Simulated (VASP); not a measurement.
Calculation: LDA (Ceperley-Alder, Perdew-Zunger), VASP's LDA PAW potentials (set 64) (plane waves; VASP).

Input for VASP

KPOINTS:
```
k-points along high-symmetry lines
10
Line-mode
Reciprocal
  0.000000   0.000000   0.000000 ! GAMMA
 -0.000000   0.500000   0.000000 ! M

 -0.000000   0.500000   0.000000 ! M
 -0.333333   0.666667   0.000000 ! K

 -0.333333   0.666667   0.000000 ! K
  0.000000   0.000000   0.000000 ! GAMMA

  0.000000   0.000000   0.000000 ! GAMMA
  0.000000   0.000000   0.500000 ! A

  0.000000   0.000000   0.500000 ! A
 -0.000000   0.500000   0.500000 ! L

 -0.000000   0.500000   0.500000 ! L
 -0.333333   0.666667   0.500000 ! H

 -0.333333   0.666667   0.500000 ! H
  0.000000   0.000000   0.500000 ! A

 -0.000000   0.500000   0.500000 ! L
 -0.000000   0.500000   0.000000 ! M

 -0.333333   0.666667   0.500000 ! H
 -0.333333   0.666667   0.000000 ! K
```

**INCAR**
```
SYSTEM  =  HfB2
PREC  =  Accurate; ENCUT  =  520; LREAL  =  .FALSE.
LASPH  =  .TRUE.; ICHARG  =  11
EDIFF  =  1E-7; NELM  =  100; ALGO  =  Normal
LMAXMIX  =  6
ISMEAR  =  0; SIGMA  =  0.05
LWAVE  =  .FALSE.; LCHARG  =  .FALSE.; LORBIT  =  11
```

POSCAR:
```
HfB2
1
    1.5504478561    -2.6854546847     0.0000000000
    1.5504478561     2.6854546847     0.0000000000
    0.0000000000     0.0000000000     3.4353796636
Hf B
1 2
Direct
  0.0000000000   0.0000000000   0.0000000000
  0.3333330000   0.6666670000   0.5000000000
  0.6666670000   0.3333330000   0.5000000000
```

POTCAR, in this order: Hf_pv B (LDA.64 set). Program: vasp_std. Read from the step before: CHGCAR.

Output

OSZICAR:
```
       N       E                     dE             d eps       ncg     rms          rms(c)
DAV:   1     0.281056179420E+02    0.28106E+02   -0.85866E+03  2168   0.127E+03
DAV:   2    -0.263016035773E+02   -0.54407E+02   -0.51043E+02  2780   0.240E+02
DAV:   3    -0.279344169636E+02   -0.16328E+01   -0.15996E+01  2852   0.311E+01
DAV:   4    -0.279522953500E+02   -0.17878E-01   -0.17852E-01  2620   0.328E+00
DAV:   5    -0.279525362487E+02   -0.24090E-03   -0.24086E-03  2720   0.319E-01
DAV:   6    -0.279525420590E+02   -0.58103E-05   -0.58105E-05  2672   0.424E-02
DAV:   7    -0.279525422081E+02   -0.14906E-06   -0.14934E-06  2712   0.548E-03
DAV:   8    -0.279525422128E+02   -0.47210E-08   -0.40050E-08  1988   0.790E-04
   1 F= -.27952542E+02 E0= -.27951421E+02  d E =-.224272E-02
```

### OUTCAR
```
 val. band max:        8.2638483108   @ k =   0.0000   0.0000   0.5000

 cond. band min:       8.3012261399   @ k =  -0.1111   0.5556   0.0000



 k-point     1 :       0.0000    0.0000    0.0000
  band No.  band energies     occupation
      1     -22.4032      2.00000
      2     -21.8374      2.00000
      3     -21.8374      2.00000
      4      -5.8103      2.00000
      5       4.8662      2.00000
      6       4.9983      2.00000
      7       4.9983      2.00000
      8       5.2954      2.00000
      9      12.0997      0.00000
     10      12.0997      0.00000
     11      12.7712      0.00000
     12      12.7721      0.00000

 k-point     2 :       0.0000    0.0556    0.0000
  band No.  band energies     occupation
      1     -22.3985      2.00000
      2     -21.8662      2.00000
      3     -21.8437      2.00000
      4      -5.7404      2.00000
      5       4.8088      2.00000
      6       4.9385      2.00000
      7       4.9993      2.00000
      8       5.2255      2.00000
      9      12.0498      0.00000
     10      12.0884      0.00000
     11      12.2007      0.00000
     12      12.3047      0.00000

 k-point     3 :       0.0000    0.1111    0.0000
  band No.  band energies     occupation
      1     -22.3850      2.00000
      2     -21.9484      2.00000
      3     -21.8618      2.00000
      4      -5.5349      2.00000
      5       4.3048      2.00000
      6       4.9950      2.00000
      7       5.0373      2.00000
      8       5.1348      2.00000
      9      11.2354      0.00000
     10      11.9093      0.00000
     11      11.9106      0.00000
     12      12.4198      0.00000

 k-point     4 :       0.0000    0.1667    0.0000
  band No.  band energies     occupation
      1     -22.3642      2.00000
      2     -22.0718      2.00000
      3     -21.8895      2.00000
      4      -5.2049      2.00000
      5       3.6066      2.00000
      6       4.7790      2.00000
      7       4.9691      2.00000
...
```

The density is held fixed in this step, so its total energy and stress have no physical meaning. Unless said otherwise, spin-orbit coupling is left out, though it shifts the bands of the heavy elements here.

The compound is HfB2 in the AlB2 type structure. It was relaxed first. It is a metal: the "val. band max" and "cond. band min" lines give only the highest occupied and lowest empty levels among the k-points sampled, and the small difference between them is not a band gap.
